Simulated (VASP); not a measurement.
All values below come from modified Becke-Johnson potential (mBJ), VASP's PBE PAW potentials (set 64) (plane waves; VASP).

VASP input:

POSCAR:
```
Cd5Hg3Te8
1
    0.0000000000     6.6209759062     6.6261999654
    6.6261999654     0.0000000000     6.6261999654
    6.6261999654     6.6209759062     0.0000000000
Cd Te Hg
5 8 3
Direct
  0.0001580098   0.0001580098   0.9998419902
  0.0000000000   0.0000000000   0.5000000000
  0.0001580098   0.4998419902   0.9998419902
  0.4998419902   0.0001580098   0.5001580098
  0.4998419902   0.4998419902   0.5001580098
  0.1235844475   0.1254994627   0.1254166271
  0.1254994627   0.1235844475   0.6254994627
  0.1242049017   0.6258251811   0.1241447360
  0.1254994627   0.6254166271   0.6254994627
  0.6258251811   0.1242049017   0.1258251811
  0.6254166271   0.1254994627   0.6235844475
  0.6258251811   0.6241447360   0.1258251811
  0.6241447360   0.6258251811   0.6242049017
  0.0000017685   0.4999982315   0.5000017685
  0.4999982315   0.0000017685   0.9999982315
  0.5000000000   0.5000000000   0.0000000000
```

INCAR:
```
SYSTEM = Cd5Hg3Te8
PREC = Accurate
ENCUT = 400
EDIFF = 1E-6
NELM = 200
ALGO = Normal
LREAL = Auto
LASPH = .TRUE.
ISMEAR = 0
SIGMA = 0.05
METAGGA = MBJ
LMIXTAU = .TRUE.
LMAXMIX = 6
LWAVE = .FALSE.
LCHARG = .FALSE.
ISIF = 0
```

File KPOINTS:
```
Automatic
0
Gamma
  2 2 2
```

POTCAR, in this order: Cd Te Hg (PBE.64 set). Program: vasp_std. Read from the step before: WAVECAR.

The resulting files:

OSZICAR:
```
       N       E                     dE             d eps       ncg     rms          rms(c)
DAV:   1     0.713231787872E+04    0.71323E+04   -0.74999E+00   688   0.131E+01    0.860E+00
DAV:   2     0.713207667266E+04   -0.24121E+00   -0.83148E+00   688   0.104E+01    0.112E+01
DAV:   3     0.713238730151E+04    0.31063E+00   -0.19254E-01   766   0.140E+00    0.105E+01
DAV:   4     0.713411460412E+04    0.17273E+01   -0.88460E-01   722   0.297E+00    0.530E+00
DAV:   5     0.713544714317E+04    0.13325E+01   -0.27098E+00   708   0.395E+00    0.224E+00
DAV:   6     0.713594084922E+04    0.49371E+00   -0.10608E-01   736   0.849E-01    0.157E+00
DAV:   7     0.713660837374E+04    0.66752E+00   -0.73047E-02   720   0.861E-01    0.841E-01
DAV:   8     0.713709622587E+04    0.48785E+00   -0.31082E-02   718   0.484E-01    0.693E-01
DAV:   9     0.713740194175E+04    0.30572E+00   -0.84294E-02   712   0.737E-01    0.932E-01
DAV:  10     0.713755464480E+04    0.15270E+00   -0.81986E-03   744   0.301E-01    0.758E-01
DAV:  11     0.713758407329E+04    0.29428E-01   -0.14985E-03   712   0.144E-01    0.548E-01
DAV:  12     0.713767181596E+04    0.87743E-01   -0.10040E-03   720   0.117E-01    0.294E-01
DAV:  13     0.713767061131E+04   -0.12047E-02   -0.16264E-03   712   0.141E-01    0.123E-01
DAV:  14     0.713770814355E+04    0.37532E-01   -0.10243E-03   712   0.945E-02    0.150E-01
DAV:  15     0.713767644153E+04   -0.31702E-01   -0.85495E-04   712   0.111E-01    0.563E-02
DAV:  16     0.713770279747E+04    0.26356E-01   -0.36690E-04   718   0.651E-02    0.291E-02
DAV:  17     0.713770094616E+04   -0.18513E-02   -0.92753E-05   712   0.431E-02    0.480E-02
DAV:  18     0.713770495517E+04    0.40090E-02   -0.30709E-06   584   0.657E-03    0.365E-02
DAV:  19     0.713771319917E+04    0.82440E-02   -0.22224E-05   712   0.175E-02    0.172E-02
DAV:  20     0.713771669064E+04    0.34915E-02   -0.10001E-05   616   0.126E-02    0.252E-02
DAV:  21     0.713771549529E+04   -0.11953E-02   -0.25172E-06   544   0.560E-03    0.189E-02
DAV:  22     0.713771255216E+04   -0.29431E-02   -0.67700E-07   424   0.376E-03    0.590E-03
DAV:  23     0.713771153895E+04   -0.10132E-02   -0.40524E-07   380   0.214E-03    0.418E-03
DAV:  24     0.713770978276E+04   -0.17562E-02   -0.19925E-07   380   0.174E-03    0.161E-03
DAV:  25     0.713770985605E+04    0.73287E-04   -0.10880E-07   380   0.142E-03    0.125E-03
DAV:  26     0.713770974413E+04   -0.11192E-03   -0.35027E-08   380   0.562E-04    0.125E-03
DAV:  27     0.713770958198E+04   -0.16215E-03   -0.84911E-09   380   0.297E-04    0.104E-03
DAV:  28     0.713770932012E+04   -0.26186E-03   -0.15125E-08   380   0.537E-04    0.262E-04
DAV:  29     0.713770930621E+04   -0.13909E-04   -0.28592E-09   380   0.206E-04    0.198E-04
DAV:  30     0.713770930052E+04   -0.56930E-05   -0.32961E-10   380   0.566E-05    0.206E-04
DAV:  31     0.713770928571E+04   -0.14813E-04   -0.33930E-10   380   0.766E-05    0.199E-04
DAV:  32     0.713770925621E+04   -0.29494E-04   -0.49794E-10   380   0.753E-05    0.144E-04
DAV:  33     0.713770926100E+04    0.47875E-05   -0.17350E-10   380   0.373E-05    0.947E-05
DAV:  34     0.713770924593E+04   -0.15072E-04   -0.10901E-10   380   0.384E-05    0.812E-05
DAV:  35     0.713770924751E+04    0.15836E-05   -0.46278E-11   380   0.129E-05    0.683E-05
DAV:  36     0.713770924956E+04    0.20485E-05   -0.32432E-11   380   0.608E-06    0.645E-05
DAV:  37     0.713770924973E+04    0.17316E-06   -0.63547E-11   380   0.444E-06
   1 F= 0.71377092E+04 E0= 0.71377092E+04  d E =-.251852E-15
```

OUTCAR:
```
------------------------ aborting loop because EDIFF is reached ----------------------------------------
  volume of cell :      581.41
      direct lattice vectors                 reciprocal lattice vectors
     0.000000000  6.620975906  6.626199965    -0.075458031  0.075517568  0.075458031
     6.626199965  0.000000000  6.626199965     0.075458031 -0.075517568  0.075458031
     6.626199965  6.620975906  0.000000000     0.075458031  0.075517568 -0.075458031
 POSITION                                       TOTAL-FORCE (eV/Angst)
 -----------------------------------------------------------------------------------
      6.62620      6.62098      0.00209         0.000000      0.000000      0.003786
      3.31310      3.31049      0.00000         0.000000      0.000000      0.000000
      9.93721      6.62098      3.31310        -0.003786      0.000000      0.000000
      3.31519      6.62098      3.31310         0.003786      0.000000      0.000000
      6.62620      6.62098      6.62411         0.000000      0.000000     -0.003786
      1.66262      1.64863      1.65048         0.235141     -0.230012     -0.235141
      4.96358      4.97235      1.65048        -0.235141      0.230012     -0.235141
      4.96945      1.64432      4.96985        -0.000044     -0.472227      0.000044
      8.28882      4.97235      4.97572         0.235141      0.230012      0.235141
      1.65675      4.97666      4.96985         0.000044      0.472227      0.000044
      4.96358      8.26961      4.97572        -0.235141     -0.230012      0.235141
      4.96945      4.97666      8.28255        -0.000044      0.472227     -0.000044
      8.28295      8.26529      8.28255         0.000044     -0.472227     -0.000044
      6.62620      3.31051      3.31310         0.000000     -0.025102      0.000000
      6.62620      9.93144      3.31310         0.000000      0.025102      0.000000
      3.31310      3.31049      6.62620         0.000000      0.000000      0.000000
 -----------------------------------------------------------------------------------
    total drift:                                0.000098      0.000134      0.000100
  FREE ENERGIE OF THE ION-ELECTRON SYSTEM (eV)
  ---------------------------------------------------
  free  energy   TOTEN  =      7137.7092497349 eV

  energy  without entropy=     7137.7092497349  energy(sigma->0) =     7137.70924973

     CMBJ =    1.0000

     CMBJA=   -0.0120

     CMBJB=    1.0230

     CMBJE=    0.5000

    CMBJ =    1.2520
```
(Selected blocks of OUTCAR.)

**OUTCAR**
```
 val. band max:        2.1677465720   @ k =   0.0000   0.0000   0.0000

 cond. band min:       3.0372624454   @ k =   0.0000   0.0000   0.0000


 Fermi energy:         2.4463539603

 k-point     1 :       0.0000    0.0000    0.0000
  band No.  band energies     occupation
      1      -8.6410      2.00000
      2      -8.3422      2.00000
      3      -8.3090      2.00000
      4      -8.2814      2.00000
      5      -8.2813      2.00000
      6      -8.2017      2.00000
      7      -8.2015      2.00000
      8      -8.2014      2.00000
      9      -6.1254      2.00000
     10      -6.1253      2.00000
     11      -6.1131      2.00000
     12      -6.1100      2.00000
     13      -6.1006      2.00000
     14      -6.0813      2.00000
     15      -6.0812      2.00000
     16      -6.0455      2.00000
     17      -5.9988      2.00000
     18      -5.9763      2.00000
     19      -5.9635      2.00000
     20      -5.9635      2.00000
     21      -5.9577      2.00000
     22      -5.9420      2.00000
     23      -5.9420      2.00000
     24      -5.9387      2.00000
     25      -5.9296      2.00000
     26      -5.9165      2.00000
     27      -5.8891      2.00000
     28      -5.8889      2.00000
     29      -5.8502      2.00000
     30      -5.8048      2.00000
     31      -5.6975      2.00000
     32      -5.6975      2.00000
     33      -5.6403      2.00000
     34      -4.3597      2.00000
     35      -4.3597      2.00000
     36      -4.2142      2.00000
     37      -4.1790      2.00000
     38      -4.1439      2.00000
     39      -4.1161      2.00000
     40      -4.1160      2.00000
     41      -4.1050      2.00000
     42      -4.0872      2.00000
     43      -4.0642      2.00000
     44      -4.0336      2.00000
     45      -4.0321      2.00000
     46      -4.0080      2.00000
     47      -3.9230      2.00000
     48      -3.9230      2.00000
     49      -2.3034      2.00000
     50      -2.2252      2.00000
     51      -2.0572      2.00000
...
```

mBJ is a potential without an energy functional, so only the levels count. Unless said otherwise, spin-orbit coupling is left out, though it shifts the bands of the heavy elements here.

The cell's shape comes from a PBE relaxation.
